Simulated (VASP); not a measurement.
Output of a VASP run:

### OSZICAR
```
       N       E                     dE             d eps       ncg     rms          rms(c)
DAV:   1     0.106333354717E+04    0.10633E+04   -0.39300E+04  3104   0.129E+03
DAV:   2     0.408015464716E+01   -0.10593E+04   -0.10152E+04  3256   0.483E+02
DAV:   3    -0.905254711266E+02   -0.94606E+02   -0.93060E+02  3392   0.153E+02
DAV:   4    -0.929316622962E+02   -0.24062E+01   -0.22884E+01  3616   0.229E+01
DAV:   5    -0.929659570101E+02   -0.34295E-01   -0.34229E-01  3376   0.277E+00    0.618E+01
DAV:   6    -0.764757842473E+02    0.16490E+02   -0.13073E+02  3536   0.679E+01    0.245E+01
DAV:   7    -0.774413444410E+02   -0.96556E+00   -0.14726E+01  3528   0.257E+01    0.206E+01
DAV:   8    -0.779501708462E+02   -0.50883E+00   -0.15014E+00  3488   0.751E+00    0.877E+00
DAV:   9    -0.781990295846E+02   -0.24886E+00   -0.59634E-01  3400   0.484E+00    0.256E+00
DAV:  10    -0.782380074509E+02   -0.38978E-01   -0.58507E-02  3392   0.158E+00    0.990E-01
DAV:  11    -0.782554272543E+02   -0.17420E-01   -0.10085E-02  3320   0.554E-01    0.495E-01
DAV:  12    -0.782631314143E+02   -0.77042E-02   -0.70640E-03  3464   0.456E-01    0.264E-01
DAV:  13    -0.782635673609E+02   -0.43595E-03   -0.97007E-04  3136   0.193E-01    0.723E-02
DAV:  14    -0.782636001127E+02   -0.32752E-04   -0.14550E-04  3520   0.624E-02    0.379E-02
DAV:  15    -0.782636088600E+02   -0.87473E-05   -0.18140E-05  3424   0.299E-02    0.181E-02
DAV:  16    -0.782636131514E+02   -0.42914E-05   -0.20224E-06  2248   0.900E-03    0.979E-03
DAV:  17    -0.782636140684E+02   -0.91698E-06   -0.11238E-06  2040   0.645E-03
   1 F= -.78263614E+02 E0= -.78263394E+02  d E =-.440774E-03  mag=     8.0001
```

### OUTCAR
```
------------------------ aborting loop because EDIFF is reached ----------------------------------------
  FORCE on cell =-STRESS in cart. coord.  units (eV):
  Direction    XX          YY          ZZ          XY          YZ          ZX
  --------------------------------------------------------------------------------------
  Total       10.0872481     10.0872480      8.4338462      0.0000000      0.0000006      0.0000000
  in kB      179.8229110    179.8229086    150.3481187      0.0000000      0.0000114      0.0000000
  external PRESSURE =     169.9979794 kB  Pullay stress =       0.0000000 kB
  volume of cell :       89.87
      direct lattice vectors                 reciprocal lattice vectors
     2.424829000  1.399976000  4.412507000     0.206200107  0.119049688  0.075542836
    -2.424829000  1.399976000  4.412507000    -0.206200107  0.119049688  0.075542836
     0.000000000 -2.799951000  4.412507000     0.000000000 -0.238099376  0.075542863
  FREE ENERGIE OF THE ION-ELECTRON SYSTEM (eV)
  ---------------------------------------------------
  free  energy   TOTEN  =       -78.2636140684 eV

  energy  without entropy=      -78.2631732941  energy(sigma->0) =      -78.26339368

 total charge

# of ion       s       p       d       tot
------------------------------------------
    1        2.269   6.316   3.081  11.666
    2        2.269   6.316   3.081  11.666
    3        2.269   6.316   3.081  11.666
    4        2.269   6.316   3.081  11.666
    5        1.645   3.663   0.000   5.308
    6        1.645   3.663   0.000   5.308
    7        1.645   3.663   0.000   5.308
    8        1.645   3.663   0.000   5.308
    9        1.645   3.663   0.000   5.308
   10        1.645   3.663   0.000   5.308
--------------------------------------------------
tot         18.947  47.243  12.324  78.514

 magnetization (x)

# of ion       s       p       d       tot
------------------------------------------
    1        0.020   0.021   1.872   1.913
    2        0.020   0.021   1.872   1.913
    3        0.020   0.021   1.872   1.913
    4        0.020   0.021   1.872   1.913
    5       -0.003  -0.008   0.000  -0.011
    6       -0.003  -0.008   0.000  -0.011
    7       -0.003  -0.008   0.000  -0.011
    8       -0.003  -0.008   0.000  -0.011
    9       -0.003  -0.008   0.000  -0.011
   10       -0.003  -0.008   0.000  -0.011
--------------------------------------------------
tot          0.063   0.033   7.489   7.585
```
(Selected blocks of OUTCAR.)

**POSCAR**
```
V2O3
1
    2.4248290000     1.3999760000     4.4125070000
   -2.4248290000     1.3999760000     4.4125070000
    0.0000000000    -2.7999510000     4.4125070000
V O
4 6
Direct
  0.3521600000   0.3521600000   0.3521600000
  0.1478400000   0.1478400000   0.1478400000
  0.6478400000   0.6478400000   0.6478400000
  0.8521600000   0.8521600000   0.8521600000
  0.5561000000   0.9439000000   0.2500000000
  0.2500000000   0.5561000000   0.9439000000
  0.9439000000   0.2500000000   0.5561000000
  0.4439000000   0.0561000000   0.7500000000
  0.7500000000   0.4439000000   0.0561000000
  0.0561000000   0.7500000000   0.4439000000
```

Question: Reconstruct the remaining input files.

Answer: One answer among several that fit: the input of the run itself, PBE GGA + U (Dudarev), plane waves, VASP's PBE PAW potentials (set 64).

### INCAR
```
! general
SYSTEM   = V2O3
PREC     = Accurate
ENCUT    = 320
LREAL    = .FALSE.   ! projection in real space or not
LASPH    = .TRUE.

! electronic loop
EDIFF    = 1E-6   ! SCF stop (eV)
NELM     = 100   ! most electronic steps
ALGO     = Normal   ! blocked Davidson
LMAXMIX  = 4   ! l cut-off of mixed one-centre charges

! smearing
ISMEAR   = 0   ! Gaussian
SIGMA    = 0.05

! functional
GGA      = PE   ! PBE

! spin
ISPIN    = 2
MAGMOM   = 4*2.0 6*0.0

! DFT+U
LDAU     = .TRUE.
LDAUTYPE = 2   ! Dudarev
LDAUL    = 2 -1
LDAUU    = 3.25 0
LDAUJ    = 0 0

! ions
ISIF     = 2   ! forces and stress, cell fixed

! output
LWAVE    = .FALSE.
LCHARG   = .FALSE.
LORBIT   = 11
```

File KPOINTS:
```
K-points
0
gamma
  4 4 4
```

POTCAR, in this order: V_sv O (PBE.64 set). Program: vasp_std.

At this cut-off the stress carries a Pulay error, which pulls relaxed volumes low. The moments were started parallel, and other spin orders were not tried in this run.

The structure was generated: V2O3 was put into an ordered model structure, which need not be its known phase. The cell was not relaxed at this level. The k-mesh is coarse (spacing up to 0.39 per Å, 2π included), so the numbers may not be converged in it. The run is one of a series of settings (ENCUT = 320 against the base run), some of them coarse on purpose. A gapless solution with U can be a metastable orbital state.
